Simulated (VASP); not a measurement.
# BaNa3 (Pm-3m) in VASP: a series of runs

Runs on BaNa3. Level: r2SCAN. Tasks: single point.

All numbers are computed with VASP 6.6.1; they aren't measurements. Logs are shortened: lines on timing, memory, paths and dates and some standing lists are left out, and cuts for length are marked.

### Step 1. The cell of the first run

The structure is cubic, space group Pm-3m (No. 221). The conventional cell has a = 5.733 Å, b = 5.733 Å, c = 5.733 Å, α = 90.00°, β = 90.00°, γ = 90.00°. Ba (site symmetry m-3m) has 12 Na at 4.05 Å within 5.3 Å. Na (site symmetry 4/mmm) has 4 Ba at 4.05 Å and 8 Na at 4.05 Å within 5.3 Å.

### Step 2. Single point, r2SCAN

POSCAR

```
BaNa3
1.0
    5.7329879504      0.0000000000      0.0000000000
    0.0000000000      5.7329879504      0.0000000000
    0.0000000000      0.0000000000      5.7329879504
Ba Na
1 3
Direct
    0.0000000000      0.0000000000      0.0000000000
    0.0000000000      0.5000000000      0.5000000000
    0.5000000000      0.0000000000      0.5000000000
    0.5000000000      0.5000000000      0.0000000000
```

INCAR.step1

```
PREC = Accurate
ENCUT = 550
ISMEAR = -1
SIGMA = 0.1
LREAL = False
LASPH = True
NELM = 120
NBANDS = 24
GGA = PE
ALGO = Normal
EDIFF = 1E-5
LWAVE = True
LCHARG = False
GGA_COMPAT = False
```

INCAR.step2

```
PREC = Accurate
ENCUT = 550
EDIFF = 1E-6
ISMEAR = -1
SIGMA = 0.1
LREAL = False
LASPH = True
NELM = 120
ALGO = Normal
ISIF = 2
LWAVE = False
LCHARG = False
METAGGA = R2SCAN
LMIXTAU = True
NBANDS = 24
ISTART = 1
GGA_COMPAT = False
```

KPOINTS

```
regular mesh
0
Gamma
  4 4 4
```

Potentials or basis: VASP PAW PBE potentials, release 64 (Ba_sv, Na_pv).

Run with:

```sh
$ cat potpaw_PBE.64/Ba_sv/POTCAR potpaw_PBE.64/Na_pv/POTCAR > POTCAR
$ cp INCAR.step1 INCAR
$ mpirun -np 1 vasp_std > vasp.out
$ cp INCAR.step2 INCAR
$ mpirun -np 1 vasp_std > vasp.out
```

OUTCAR:

```text
PREC = Accurate
   ENCUT = 550
   EDIFF = 1E-6
   ISMEAR = -1
   LREAL = False
   LASPH = True
   NELM = 120
   ISIF = 2
   METAGGA = R2SCAN
   ISTART = 1

 ion  position               nearest neighbor table
   1  0.000  0.000  0.000-
   2  0.000  0.500  0.500-
   3  0.500  0.000  0.500-
   4  0.500  0.500  0.000-

  LATTYP: Found a simple cubic cell.
 ALAT       =     5.7329879504

  Lattice vectors:

 A1 = (   5.7329879504,   0.0000000000,   0.0000000000)
 A2 = (   0.0000000000,   5.7329879504,   0.0000000000)
 A3 = (   0.0000000000,   0.0000000000,   5.7329879504)

Analysis of symmetry for initial positions (statically):
=====================================================================
 Subroutine PRICEL returns:
 Original cell was already a primitive cell.

 Routine SETGRP: Setting up the symmetry group for a
 simple cubic supercell.

 Subroutine GETGRP returns: Found 48 space group operations
 (whereof 48 operations were pure point group operations)
 out of a pool of 48 trial point group operations.

The static configuration has the point symmetry O_h .

Analysis of symmetry for dynamics (positions and initial velocities):
=====================================================================
 Subroutine PRICEL returns:
 Original cell was already a primitive cell.

 Routine SETGRP: Setting up the symmetry group for a
 simple cubic supercell.

 Subroutine GETGRP returns: Found 48 space group operations
 (whereof 48 operations were pure point group operations)
 out of a pool of 48 trial point group operations.

The dynamic configuration has the point symmetry O_h .

 Subroutine INISYM returns: Found 48 space group operations
 (whereof 48 operations are pure point group operations),
 and found     1 'primitive' translations

----------------------------------------------------------------------------------------

                                     Primitive cell

  volume of cell :     188.4270

  direct lattice vectors                    reciprocal lattice vectors
     5.732987950  0.000000000  0.000000000     0.174429112  0.000000000  0.000000000
     0.000000000  5.732987950  0.000000000     0.000000000  0.174429112  0.000000000
     0.000000000  0.000000000  5.732987950     0.000000000  0.000000000  0.174429112

  length of vectors
     5.732987950  5.732987950  5.732987950     0.174429112  0.174429112  0.174429112

  position of ions in fractional coordinates (direct lattice)
     0.000000000  0.000000000  0.000000000
     0.000000000  0.500000000  0.500000000
     0.500000000  0.000000000  0.500000000
     0.500000000  0.500000000  0.000000000

  ion indices of the primitive-cell ions
   primitive index   ion index
                 1           1
                 2           2
                 3           3
                 4           4

----------------------------------------------------------------------------------------

 KPOINTS: regular mesh

Automatic generation of k-mesh.
 Grid dimensions read from file:
 generate k-points for:    4    4    4

 Generating k-lattice:

  Cartesian coordinates                     Fractional coordinates (reciprocal lattice)
     0.043607278  0.000000000  0.000000000     0.250000000  0.000000000  0.000000000
     0.000000000  0.043607278  0.000000000     0.000000000  0.250000000  0.000000000
     0.000000000  0.000000000  0.043607278     0.000000000  0.000000000  0.250000000

  Length of vectors
     0.043607278  0.043607278  0.043607278

  Shift w.r.t. Gamma in fractional coordinates (k-lattice)
     0.000000000  0.000000000  0.000000000

 Subroutine IBZKPT returns following result:
 ===========================================

 Found     10 irreducible k-points:

 Following reciprocal coordinates:
            Coordinates               Weight
  0.000000  0.000000  0.000000      1.000000
  0.250000  0.000000  0.000000      6.000000
  0.500000  0.000000  0.000000      3.000000
  0.250000  0.250000  0.000000     12.000000
  0.500000  0.250000  0.000000     12.000000
  0.500000  0.500000  0.000000      3.000000
  0.250000  0.250000  0.250000      8.000000
  0.500000  0.250000  0.250000     12.000000
  0.500000  0.500000  0.250000      6.000000
  0.500000  0.500000  0.500000      1.000000
   k-points           NKPTS =     10   k-points in BZ     NKDIM =     10   number of bands    NBANDS=     24
   number of dos      NEDOS =    301   number of ions     NIONS =      4
   total plane-waves  NPLWV = 110592
   dimension x,y,z NGX =    48 NGY =   48 NGZ =   48
   dimension x,y,z NGXF=    96 NGYF=   96 NGZF=   96
   ions per type =               1   3
   NGX,Y,Z   is equivalent  to a cutoff of  13.92, 13.92, 13.92 a.u.
   NGXF,Y,Z  is equivalent  to a cutoff of  27.84, 27.84, 27.84 a.u.
 SYSTEM =  unknown system
   PREC   = accura    normal or accurate (medium, high low for compatibility)
   ISTART =      1    job   : 0-new  1-cont  2-samecut
   ICHARG =      0    charge: 1-file 2-atom 10-const
   ISPIN  =      1    spin polarized calculation?
   LNONCOLLINEAR =      F non collinear calculations
   LSORBIT =      F    spin-orbit coupling
   LASPH  =      T    aspherical Exc in radial PAW
   ENCUT  =  550.0 eV  40.42 Ry    6.36 a.u.  10.96 10.96 10.96*2*pi/ulx,y,z
   NELM   =    120;   NELMIN=  2; NELMDL=  0     # of ELM steps
   EDIFF  = 0.1E-05   stopping-criterion for ELM
   LREAL  =      F    real-space projection
   EDIFFG = 0.1E-04   stopping-criterion for IOM
   NSW    =      0    number of steps for IOM
   IBRION =     -1    ionic relax: 0-MD 1-quasi-New 2-CG
   NFREE  =      0    steps in history (QN), initial steepest desc. (CG)
   ISIF   =      2    stress and relaxation
   ISYM   =      2    0-nonsym 1-usesym 2-fastsym
   POTIM  = 0.5000    time-step for ionic-motion
   TEBEG  =    0.0;   TEEND  =   0.0 temperature during run
   PSTRESS=    0.0 pullay stress
   NELECT =      31.0000    total number of electrons
   NUPDOWN=      -1.0000    fix difference up-down
   EMIN   =  10.00;   EMAX   =-10.00  energy-range for DOS
   EFERMI =   0.00;   METHOD = LEGACY
   ISMEAR =    -1;   SIGMA  =   0.10  broadening in eV -4-tet -1-fermi 0-gaus
   EFERMI_NEDOS =   21; number of points for ismear=-14 and -15
   IALGO  =     38    algorithm
   IMIX   =      4    mixing-type and parameters
     AMIX     =   0.40;   BMIX     =  1.00
     AMIX_MAG =   1.60;   BMIX_MAG =  1.00
  volume/ion in A,a.u.               =      47.11       317.89
  Fermi-wavevector in a.u.,A,eV,Ry     =   0.897045  1.695170 10.948475  0.804690
  Thomas-Fermi vector in A             =   2.019580
   LORBIT       =      0    0 simple, 1 ext, 2 COOP (PROOUT), +10 PAW based schemes
   METAGGA = R2SCAN    functional components
   LHFCALC =     F    Hartree Fock is set to
   AEXX    =    0.0000 exact exchange contribution
   IVDW    =     0    specifies the selected vdW correction
   LEPSILON=     F    determine dielectric tensor
   LRPA    =     F    only Hartree local field effects (RPA)
 non-spin polarized calculation
  energy-cutoff  :      550.00
  volume of cell :      188.43
 maximum number of plane-waves:      5552
 NGX is ok and might be reduce to    48
   NGX = 21   NGY = 21   NGZ = 21

 number of electron      30.9999989 magnetization

 Free energy of the ion-electron system (eV)
  ---------------------------------------------------
  ext. energy  EPLUGINS =         0.00000000
  ---------------------------------------------------
  free energy    TOTEN  =       -36.88224657 eV

  energy without entropy =      -36.76803257  energy(sigma->0) =      -36.82513957

 E-fermi :   0.5809     XC(G=0):  -7.0248

 val. band max:        0.5307073116   @ k =   0.2500   0.2500   0.2500
 cond. band min:       0.7492259572   @ k =   0.0000   0.0000   0.0000
 fundamental gap:      0.2185186457
 Fermi energy:         0.5808552218

 k-point     1 :       0.0000    0.0000    0.0000
  band No.  band energies     occupation
      1     -29.7854      2.00000
      2     -25.2630      2.00000
      3     -25.2630      2.00000
      4     -25.2630      2.00000
      5     -25.2597      2.00000
      6     -25.2597      2.00000
[... 16 lines left out ...]
     23       3.4893      0.00000
     24       6.3013      0.00000

 k-point     2 :       0.2500    0.0000    0.0000
  band No.  band energies     occupation
      1     -29.7852      2.00000
      2     -25.2624      2.00000
      3     -25.2624      2.00000
      4     -25.2622      2.00000
      5     -25.2599      2.00000
      6     -25.2599      2.00000
[... 16 lines left out ...]
     23       4.4317      0.00000
     24       4.9716      0.00000

 k-point     3 :       0.5000    0.0000    0.0000
  band No.  band energies     occupation
      1     -29.7850      2.00000
      2     -25.2614      2.00000
      3     -25.2614      2.00000
      4     -25.2613      2.00000
      5     -25.2605      2.00000
      6     -25.2605      2.00000
[... 16 lines left out ...]
     23       3.7602      0.00000
     24       4.3080      0.00000

 k-point     4 :       0.2500    0.2500    0.0000
  band No.  band energies     occupation
      1     -29.7849      2.00000
      2     -25.2634      2.00000
      3     -25.2618      2.00000
      4     -25.2613      2.00000
      5     -25.2607      2.00000
      6     -25.2601      2.00000
[... 16 lines left out ...]
     23       4.6053      0.00000
     24       5.3085      0.00000

 k-point     5 :       0.5000    0.2500    0.0000
  band No.  band energies     occupation
      1     -29.7847      2.00000
      2     -25.2638      2.00000
      3     -25.2611      2.00000
      4     -25.2610      2.00000
      5     -25.2606      2.00000
      6     -25.2605      2.00000
[... 16 lines left out ...]
     23       4.8096      0.00000
     24       4.8117      0.00000

 k-point     6 :       0.5000    0.5000    0.0000
  band No.  band energies     occupation
      1     -29.7845      2.00000
      2     -25.2651      2.00000
      3     -25.2606      2.00000
      4     -25.2606      2.00000
      5     -25.2605      2.00000
      6     -25.2605      2.00000
[... 16 lines left out ...]
     23       4.2870      0.00000
     24       4.9952      0.00000

 k-point     7 :       0.2500    0.2500    0.2500
  band No.  band energies     occupation
      1     -29.7847      2.00000
      2     -25.2637      2.00000
      3     -25.2628      2.00000
      4     -25.2628      2.00000
      5     -25.2588      2.00000
      6     -25.2588      2.00000
[... 16 lines left out ...]
     23       4.0003      0.00000
     24       5.6595      0.00000

 k-point     8 :       0.5000    0.2500    0.2500
  band No.  band energies     occupation
      1     -29.7845      2.00000
      2     -25.2640      2.00000
      3     -25.2637      2.00000
      4     -25.2631      2.00000
      5     -25.2585      2.00000
      6     -25.2575      2.00000
[... 16 lines left out ...]
     23       3.9480      0.00000
     24       5.2434      0.00000

 k-point     9 :       0.5000    0.5000    0.2500
  band No.  band energies     occupation
      1     -29.7843      2.00000
      2     -25.2652      2.00000
      3     -25.2639      2.00000
      4     -25.2639      2.00000
      5     -25.2573      2.00000
      6     -25.2573      2.00000
[... 16 lines left out ...]
     23       4.4302      0.00000
     24       5.2609      0.00000

 k-point    10 :       0.5000    0.5000    0.5000
  band No.  band energies     occupation
      1     -29.7840      2.00000
      2     -25.2652      2.00000
      3     -25.2652      2.00000
      4     -25.2652      2.00000
      5     -25.2560      2.00000
      6     -25.2560      2.00000
[... 16 lines left out ...]
     23       3.5168      0.00000
     24       5.5579      0.00000

------------------------ aborting loop because EDIFF is reached ----------------------------------------

  FORCE on cell =-STRESS in cart. coord.  units (eV):
  Direction    XX          YY          ZZ          XY          YZ          ZX
  --------------------------------------------------------------------------------------
  -------------------------------------------------------------------------------------
  Total        0.2145356      0.2145356      0.2145356     -0.0000000     -0.0000000      0.0000000
  in kB        1.8241762      1.8241762      1.8241762     -0.0000000     -0.0000000      0.0000000
  external PRESSURE =       1.8241762 kB  Pullay stress =       0.0000000 kB

 VOLUME and BASIS-vectors are now :
 -----------------------------------------------------------------------------
  energy-cutoff  :      550.00
  volume of cell :      188.43
      direct lattice vectors                 reciprocal lattice vectors
     5.732987950  0.000000000  0.000000000     0.174429112  0.000000000  0.000000000
     0.000000000  5.732987950  0.000000000     0.000000000  0.174429112  0.000000000
     0.000000000  0.000000000  5.732987950     0.000000000  0.000000000  0.174429112

 POSITION                                       TOTAL-FORCE (eV/Angst)
 -----------------------------------------------------------------------------------
      0.00000      0.00000      0.00000         0.000000      0.000000      0.000000
      0.00000      2.86649      2.86649         0.000000      0.000000      0.000000
      2.86649      0.00000      2.86649         0.000000      0.000000      0.000000
      2.86649      2.86649      0.00000         0.000000      0.000000      0.000000
 -----------------------------------------------------------------------------------
    total drift:                                0.000000      0.000000     -0.000000

  FREE ENERGIE OF THE ION-ELECTRON SYSTEM (eV)
  ---------------------------------------------------
  free  energy   TOTEN  =       -36.8822465713 eV

  energy  without entropy=      -36.7680325663  energy(sigma->0) =      -36.82513957
```

Run time: 2.3 min. Hardware: 1 thread of Intel Xeon 8481C, shared host; peak memory 0.38 GiB.

Results:

```yaml
Free_energy: -36.8822 eV
Pressure: 0.2 GPa
Band_gap_on_the_k_mesh: zero (an odd number of electrons rules out a gap without spin polarisation)
```

Caveat: the PAW data sets were made with another functional, which shifts forces and pressure a little; spin-orbit coupling is left out, which moves the levels of the heavy elements.

### Step 3. Single point, r2SCAN

This run uses another cell than the first one, of 49.03 Å³/atom.

POSCAR

```
BaNa3
1.0
    5.8099499924      0.0000000000      0.0000000000
    0.0000000000      5.8099499924      0.0000000000
    0.0000000000      0.0000000000      5.8099499924
Ba Na
1 3
Direct
    0.0000000000      0.0000000000      0.0000000000
    0.0000000000      0.5000000000      0.5000000000
    0.5000000000      0.0000000000      0.5000000000
    0.5000000000      0.5000000000      0.0000000000
```

INCAR.step1

```
SYSTEM = BaNa3
ALGO = Normal ; EDIFF = 1E-5
ENCUT = 550 ; GGA = PE
GGA_COMPAT = .FALSE. ; ISMEAR = -1
LASPH = .TRUE. ; LCHARG = .FALSE.
LREAL = .FALSE. ; LWAVE = .TRUE.
NBANDS = 24 ; NELM = 120
PREC = Accurate ; SIGMA = 0.1
```

INCAR.step2

```
SYSTEM = BaNa3
ALGO = Normal ; EDIFF = 1E-6
ENCUT = 550 ; GGA_COMPAT = .FALSE.
ISIF = 2 ; ISMEAR = -1
ISTART = 1 ; LASPH = .TRUE.
LCHARG = .FALSE. ; LMIXTAU = .TRUE.
LREAL = .FALSE. ; LWAVE = .FALSE.
METAGGA = R2SCAN ; NBANDS = 24
NELM = 120 ; PREC = Accurate
SIGMA = 0.1
```

KPOINTS

```
k-points
0
G
  4 4 4
  0 0 0
```

Potentials or basis: VASP PAW PBE potentials, release 64 (Ba_sv, Na_pv).

Run with:

```sh
$ cat potpaw_PBE.64/Ba_sv/POTCAR potpaw_PBE.64/Na_pv/POTCAR > POTCAR
$ cp INCAR.step1 INCAR
$ mpirun -np 1 vasp_std > vasp.out
$ cp INCAR.step2 INCAR
$ mpirun -np 1 vasp_std > vasp.out
```

Run time: 5.4 min. Hardware: 1 thread of Intel Xeon 8481C, shared host; peak memory 0.39 GiB.

The run converged. Its results:

- Free energy: -36.8836 eV
- Pressure: -0.1 GPa
- Band gap on the k mesh: zero (an odd number of electrons rules out a gap without spin polarisation)

Levels at points of the mesh, in eV from the Fermi level:
```csv
k point,band 13,band 14,band 15,band 16,band 17,band 18
"(0.00, 0.00, 0.00)",-15.16,-3.07,0.19,0.19,1.73,1.73
"(0.50, 0.00, 0.00)",-15.16,-1.88,-1.65,0.49,1.01,1.01
"(0.50, 0.50, 0.00)",-15.16,-1.05,-0.68,-0.43,-0.43,1.35
"(0.50, 0.50, 0.50)",-15.18,-0.24,-0.24,-0.24,0.52,0.67
```

Caveat: the PAW data sets were made with another functional, which shifts forces and pressure a little; spin-orbit coupling is left out, which moves the levels of the heavy elements.

The gap in the log of VASP goes by the Fermi energy; the results here count the filled bands.